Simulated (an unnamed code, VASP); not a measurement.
# HfZrSe4 in VASP and in the unnamed code

```
Zr Hf Se
1.0
     0.00000    4.14816    4.14816
     4.14816    0.00000    4.14816
     4.14816    4.14816    0.00000
Zr Hf Se
1 1 4
Direct
  0.75000 0.75000 0.75000
  0.25000 0.25000 0.25000
  0.10214 0.10214 0.10214
  0.10214 0.10214 0.69359
  0.10214 0.69359 0.10214
  0.69359 0.10214 0.10214
```

Alike in both runs: task relaxation of cell and atoms; functional PBE; k mesh 4 × 4 × 4; occupations gaussian, width 0.1 eV; no spin polarisation.

|  | VASP | unnamed code |
| --- | --- | --- |
| version | VASP 6.6.1 | unnamed code |
| potentials or method | VASP PAW PBE potentials, release 64 (Zr_sv, Hf_pv, Se) | scalar-relativistic, plane waves, PAW |
| plane-wave cutoff (eV) | 600 | 420 |
| valence electrons in the cell | 46 | 102 |

```csv
,VASP,unnamed code,unnamed code less VASP
"gap on the k mesh at the Fermi level, each at its own relaxed structure (eV)",none,none,-
relaxed volume (Å³/atom),39.70,39.36,-0.340
relaxed cell length with the largest relative difference (Å),6.958,6.938,-0.0199
energy change over the relaxation (meV/atom),-1441,-1423,+18.4
```

A gap of «none» marks a metal or a gap that the smearing closes. The two sets of potentials don't hold the same shells in valence.

Caveats: the volume moved by over 15 % (VASP). The runs have no spin-orbit coupling, so splittings on Hf are missing.

How long it took:

- unnamed code: 167 s of wall time on 1 thread of an Intel Xeon at 2.5 GHz (Skylake/Cascade Lake), started by `dft run input.yaml --threads 1 --pin off --max-ram 2560MiB --backend cpu --events-out ev --progress --plain --runs-dir out`.

Each run was timed once on a host shared with other jobs, which can slow it. The unnamed code's time covers its whole relaxation, of 9 steps. The unnamed code was a development build.
